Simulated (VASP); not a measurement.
VASP runs on Mg2Pt (space group I4/mcm) share one base input (LDA (Ceperley-Alder, Perdew-Zunger), plane waves, VASP's LDA PAW potentials (set 64)) and change the settings named in each case.

**INCAR**
```
ALGO=Normal
EDIFF=1E-6
ENCUT=300
ISIF=2
ISMEAR=-1
LASPH=.True.
LCHARG=.False.
LMAXMIX=6
LREAL=.False.
LWAVE=.False.
NELM=100
PREC=Accurate
SIGMA=0.1
SYSTEM=Mg2Pt
```

File POSCAR:
```
Mg2Pt
5.2724240
 -0.5977667957   0.5977667957   0.5341812419
  0.5977667957  -0.5977667957   0.5341812419
  0.5977667957   0.5977667957  -0.5341812419
Mg Pt
4 2
Cart
  0.3812915283   0.2164752674   0.5341812419
  0.2164752674   0.3812915283   0.0000000000
 -0.2164752674   0.3812915283   0.5341812419
  0.8142420631   0.2164752674  -0.0000000000
  0.0000000000   0.0000000000   0.2670906209
 -0.0000000000   0.0000000000   0.8012718628
```

File KPOINTS:
```
Automatic mesh
0
Gamma
5 5 5
0 0 0
```

POTCAR, in this order: Mg Pt (LDA.64 set). Program: vasp_std.

| change | E (eV/atom) | P (GPa) | −TS (eV) |
|---|---|---|---|
| base run | -4.4550 | -3.83 | -0.0488 |
| GGA = PS, POTCAR Mg Pt (PBE.64 set) | -4.1549 | -0.63 | -0.0482 |
| GGA_COMPAT = .FALSE., LNONCOLLINEAR = .TRUE., LSORBIT = .TRUE., MAGMOM = 0.0 0.0 0.0 0.0 0.0 0.0 0.0 0.0 0.0 0.0 0.0 0.0 0.0 0.0 0.0 0.0 0.0 0.0, program vasp_ncl | -4.5629 | -4.04 | -0.0483 |
| KPOINTS 2×2×2 Γ-centred mesh | -4.2587 | -3.23 | -0.1268 |
 Energies of different potentials or functionals have different zeros.

The structure comes from a computed database's Mg2Pt entry (I4/mcm); how it stands against other phases isn't given here. The cell was not relaxed at this level.
